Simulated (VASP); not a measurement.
# IrOs (P4/mmm) in VASP: notebook

The runs below take IrOs through single point, relaxation of cell and atoms, with r2SCAN.

Everything below comes from runs of VASP 6.6.1. Logs are shortened: lines on timing, memory, paths and dates and some standing lists are left out, and cuts for length are marked.

**1. The cell of the first run**

It takes space group P4/mmm (No. 123, tetragonal). Conventional cell: a = 2.713 Å, b = 2.713 Å, c = 3.846 Å, α = 90.00°, β = 90.00°, γ = 90.00°. Os (site symmetry 4/mmm) has 4 Os at 2.71 Å and 8 Ir at 2.72 Å within 3.6 Å. Within 3.6 Å of Ir (site symmetry 4/mmm) lie 4 Ir at 2.71 Å and 8 Os at 2.72 Å.

**2. Single point, r2SCAN**

Contents of POSCAR:

```
IrOs
1.0
    2.7126040424      0.0000000000      0.0000000000
    0.0000000000      2.7126040424      0.0000000000
    0.0000000000      0.0000000000      3.8455047962
Os Ir
1 1
Direct
    0.0000000000      0.0000000000      0.0000000000
    0.5000000000      0.5000000000      0.5000000000
```

Contents of INCAR.step1:

```
ALGO = Normal
EDIFF = 1E-4
ENCUT = 520
GGA = PE
ISMEAR = 0
LASPH = True
LCHARG = False
LREAL = False
LWAVE = True
NBANDS = 16
NELM = 60
PREC = Accurate
SIGMA = 0.1
```

Contents of INCAR.step2:

```
ALGO = Normal
EDIFF = 1E-6
ENCUT = 520
ISIF = 2
ISMEAR = 0
ISTART = 1
LASPH = True
LCHARG = False
LMIXTAU = True
LREAL = False
LWAVE = False
METAGGA = R2SCAN
NBANDS = 16
NELM = 60
PREC = Accurate
SIGMA = 0.1
```

Contents of KPOINTS:

```
k-points
0
Gamma
  6 6 6
```

Potentials or basis: VASP PAW PBE potentials, release 64 (Os, Ir).

Launch:

```console
cat potpaw_PBE.64/Os/POTCAR potpaw_PBE.64/Ir/POTCAR > POTCAR
cp INCAR.step1 INCAR
mpirun -np 1 vasp_std > vasp.out
cp INCAR.step2 INCAR
mpirun -np 1 vasp_std > vasp.out
```

OUTCAR:

```text
EDIFF = 1E-6
   ENCUT = 520
   ISIF = 2
   ISMEAR = 0
   ISTART = 1
   LASPH = True
   LREAL = False
   METAGGA = R2SCAN
   NELM = 60
   PREC = Accurate

 ion  position               nearest neighbor table
   1  0.000  0.000  0.000-   2 2.72   2 2.72   2 2.72   2 2.72   2 2.72   2 2.72   2 2.72   2 2.72

   2  0.500  0.500  0.500-   1 2.72   1 2.72   1 2.72   1 2.72   1 2.72   1 2.72   1 2.72   1 2.72

  LATTYP: Found a simple tetragonal cell.
 ALAT       =     2.7126040424
 C/A-ratio  =     1.4176432447

  Lattice vectors:

 A1 = (   2.7126040424,   0.0000000000,   0.0000000000)
 A2 = (   0.0000000000,   2.7126040424,   0.0000000000)
 A3 = (   0.0000000000,   0.0000000000,   3.8455047962)

Analysis of symmetry for initial positions (statically):
=====================================================================
 Subroutine PRICEL returns:
 Original cell was already a primitive cell.

 Routine SETGRP: Setting up the symmetry group for a
 simple tetragonal supercell.

 Subroutine GETGRP returns: Found 16 space group operations
 (whereof 16 operations were pure point group operations)
 out of a pool of 16 trial point group operations.

The static configuration has the point symmetry D_4h.

Analysis of symmetry for dynamics (positions and initial velocities):
=====================================================================
 Subroutine PRICEL returns:
 Original cell was already a primitive cell.

 Routine SETGRP: Setting up the symmetry group for a
 simple tetragonal supercell.

 Subroutine GETGRP returns: Found 16 space group operations
 (whereof 16 operations were pure point group operations)
 out of a pool of 16 trial point group operations.

The dynamic configuration has the point symmetry D_4h.

 Subroutine INISYM returns: Found 16 space group operations
 (whereof 16 operations are pure point group operations),
 and found     1 'primitive' translations

----------------------------------------------------------------------------------------

                                     Primitive cell

  volume of cell :      28.2961

  direct lattice vectors                    reciprocal lattice vectors
     2.712604042  0.000000000  0.000000000     0.368649454  0.000000000  0.000000000
     0.000000000  2.712604042  0.000000000     0.000000000  0.368649454  0.000000000
[... 83 lines left out ...]
   ENCUT  =  520.0 eV  38.22 Ry    6.18 a.u.   5.04  5.04  7.15*2*pi/ulx,y,z
   NELM   =     60;   NELMIN=  2; NELMDL=  0     # of ELM steps
   EDIFF  = 0.1E-05   stopping-criterion for ELM
   LREAL  =      F    real-space projection
   EDIFFG = 0.1E-04   stopping-criterion for IOM
   NSW    =      0    number of steps for IOM
   IBRION =     -1    ionic relax: 0-MD 1-quasi-New 2-CG
   NFREE  =      0    steps in history (QN), initial steepest desc. (CG)
   ISIF   =      2    stress and relaxation
   ISYM   =      2    0-nonsym 1-usesym 2-fastsym
   POTIM  = 0.5000    time-step for ionic-motion
   TEBEG  =    0.0;   TEEND  =   0.0 temperature during run
   PSTRESS=    0.0 pullay stress
   NELECT =      17.0000    total number of electrons
   NUPDOWN=      -1.0000    fix difference up-down
   EMIN   =  10.00;   EMAX   =-10.00  energy-range for DOS
   EFERMI =   0.00;   METHOD = LEGACY
   ISMEAR =     0;   SIGMA  =   0.10  broadening in eV -4-tet -1-fermi 0-gaus
   EFERMI_NEDOS =   21; number of points for ismear=-14 and -15
   IALGO  =     38    algorithm
   IMIX   =      4    mixing-type and parameters
     AMIX     =   0.40;   BMIX     =  1.00
     AMIX_MAG =   1.60;   BMIX_MAG =  1.00
  volume/ion in A,a.u.               =      14.15        95.48
  Fermi-wavevector in a.u.,A,eV,Ry     =   1.381388  2.610445 25.963092  1.908233
  Thomas-Fermi vector in A             =   2.506177
   LORBIT       =      0    0 simple, 1 ext, 2 COOP (PROOUT), +10 PAW based schemes
   METAGGA = R2SCAN    functional components
   LHFCALC =     F    Hartree Fock is set to
   AEXX    =    0.0000 exact exchange contribution
   IVDW    =     0    specifies the selected vdW correction
   LEPSILON=     F    determine dielectric tensor
   LRPA    =     F    only Hartree local field effects (RPA)
 non-spin polarized calculation
 Gauss-broadening in eV      SIGMA  =   0.10
  energy-cutoff  :      520.00
  volume of cell :       28.30
 maximum number of plane-waves:       784
   NGX = 11   NGY = 11   NGZ = 15

 number of electron      16.9999997 magnetization

 Free energy of the ion-electron system (eV)
  ---------------------------------------------------
  ext. energy  EPLUGINS =         0.00000000
  ---------------------------------------------------
  free energy    TOTEN  =      -105.13252521 eV

  energy without entropy =     -105.11468769  energy(sigma->0) =     -105.12360645

 E-fermi :   9.6575     XC(G=0): -15.3257

 val. band max:        9.5918920061   @ k =   0.3333   0.3333   0.5000
 cond. band min:       9.6654930611   @ k =   0.3333   0.3333   0.3333
 fundamental gap:      0.0736010550
 Fermi energy:         9.6574502627

 k-point     1 :       0.0000    0.0000    0.0000
  band No.  band energies     occupation
      1      -1.8019      2.00000
      2       1.5415      2.00000
      3       2.1908      2.00000
      4       5.9970      2.00000
      5       5.9970      2.00000
      6       6.0192      2.00000
[... 433 lines left out ...]
      3       5.3777      2.00000
      4       5.9068      2.00000
      5       6.0100      2.00000
      6       6.1663      2.00000
[... 8 lines left out ...]
     15      24.9187      0.00000
     16      24.9678      0.00000

 [... further k-points ...]

------------------------ aborting loop because EDIFF is reached ----------------------------------------

  FORCE on cell =-STRESS in cart. coord.  units (eV):
  Direction    XX          YY          ZZ          XY          YZ          ZX
  --------------------------------------------------------------------------------------
  -------------------------------------------------------------------------------------
  Total        0.3147289      0.3147289      0.2972724      0.0000000     -0.0000000     -0.0000000
  in kB       17.8205483     17.8205483     16.8321284      0.0000000     -0.0000000     -0.0000000
  external PRESSURE =      17.4910750 kB  Pullay stress =       0.0000000 kB

 VOLUME and BASIS-vectors are now :
 -----------------------------------------------------------------------------
  energy-cutoff  :      520.00
  volume of cell :       28.30
      direct lattice vectors                 reciprocal lattice vectors
     2.712604042  0.000000000  0.000000000     0.368649454  0.000000000  0.000000000
     0.000000000  2.712604042  0.000000000     0.000000000  0.368649454  0.000000000
     0.000000000  0.000000000  3.845504796     0.000000000  0.000000000  0.260043883

 POSITION                                       TOTAL-FORCE (eV/Angst)
 -----------------------------------------------------------------------------------
      0.00000      0.00000      0.00000         0.000000      0.000000      0.000000
      1.35630      1.35630      1.92275         0.000000      0.000000      0.000000
 -----------------------------------------------------------------------------------
    total drift:                               -0.000000      0.000000      0.000000

  FREE ENERGIE OF THE ION-ELECTRON SYSTEM (eV)
  ---------------------------------------------------
  free  energy   TOTEN  =      -105.1325252101 eV

  energy  without entropy=     -105.1146876942  energy(sigma->0) =     -105.12360645
```

OUTCAR.step1:

```text
EDIFF = 1E-4
   ENCUT = 520
   GGA = PE
   ISMEAR = 0
   LASPH = True
[... 678 lines left out ...]
 -----------------------------------------------------------------------------------
      0.00000      0.00000      0.00000         0.000000      0.000000      0.000000
      1.35630      1.35630      1.92275         0.000000      0.000000      0.000000
 -----------------------------------------------------------------------------------
    total drift:                               -0.000000      0.000000      0.000000

  FREE ENERGIE OF THE ION-ELECTRON SYSTEM (eV)
  ---------------------------------------------------
  free  energy   TOTEN  =       -19.8670316675 eV

  energy  without entropy=      -19.8492313855  energy(sigma->0) =      -19.85813153
```

OSZICAR.step1:

```text
N       E                     dE             d eps       ncg     rms          rms(c)
DAV:   1     0.124021335846E+03    0.12402E+03   -0.75155E+03  1304   0.995E+02
DAV:   2    -0.166615428152E+02   -0.14068E+03   -0.12505E+03  1280   0.312E+02
DAV:   3    -0.211030474428E+02   -0.44415E+01   -0.43377E+01  1744   0.566E+01
DAV:   4    -0.211412793358E+02   -0.38232E-01   -0.38218E-01  1440   0.503E+00
DAV:   5    -0.211419175865E+02   -0.63825E-03   -0.63822E-03  1752   0.662E-01    0.224E+01
DAV:   6    -0.201321099692E+02    0.10098E+01   -0.10350E+00  1608   0.121E+01    0.965E+00
DAV:   7    -0.199898028641E+02    0.14231E+00   -0.65445E-01  1928   0.841E+00    0.252E+00
DAV:   8    -0.198747035627E+02    0.11510E+00   -0.21203E-01  1768   0.708E+00    0.123E+00
DAV:   9    -0.198692487905E+02    0.54548E-02   -0.11591E-02  1456   0.105E+00    0.491E-01
DAV:  10    -0.198670810548E+02    0.21677E-02   -0.22551E-03  1608   0.586E-01    0.145E-01
DAV:  11    -0.198670316675E+02    0.49387E-04   -0.38120E-05   920   0.672E-02
   1 F= -.19867032E+02 E0= -.19858132E+02  d E =-.178003E-01
```

Run time: 28 s. Hardware: 1 thread of Intel Xeon 6975P-C (Granite Rapids), shared host; peak memory 0.14 GiB.

What came out:

```yaml
Free_energy: -105.1325 eV
Pressure: 1.7 GPa
Band_gap_on_the_k_mesh: zero (an odd number of electrons rules out a gap without spin polarisation)
```

Stress tensor (GPa, compression positive):
```
1.78 0.00 0.00
0.00 1.78 0.00
0.00 0.00 1.68
```

Levels at points of the mesh, in eV from the Fermi level:
| k point | band 6 | band 7 | band 8 | band 9 | band 10 | band 11 |
| --- | --- | --- | --- | --- | --- | --- |
| (0.00, 0.00, 0.00) | -3.64 | -0.86 | -0.77 | 1.70 | 1.96 | 2.34 |
| (0.50, 0.00, 0.00) | -4.20 | -2.56 | -1.68 | -1.41 | -0.29 | 3.09 |
| (0.50, 0.50, 0.00) | 1.61 | 1.86 | 2.01 | 2.01 | 2.28 | 2.28 |
| (0.00, 0.00, 0.50) | -2.48 | -1.92 | -1.92 | -0.94 | -0.94 | -0.28 |
| (0.50, 0.00, 0.50) | -3.55 | -0.60 | -0.52 | 1.22 | 1.49 | 1.82 |
| (0.50, 0.50, 0.50) | -4.54 | -1.95 | -0.96 | 1.61 | 3.02 | 8.67 |

Caveat: the k points lie up to 0.39 Å⁻¹ apart, too coarse for converged energies and pressures of a metal; the PAW data sets were made with another functional, which shifts forces and pressure a little; spin-orbit coupling is left out, which moves the levels of the heavy elements.

(Part 1 of 2 ends here.)
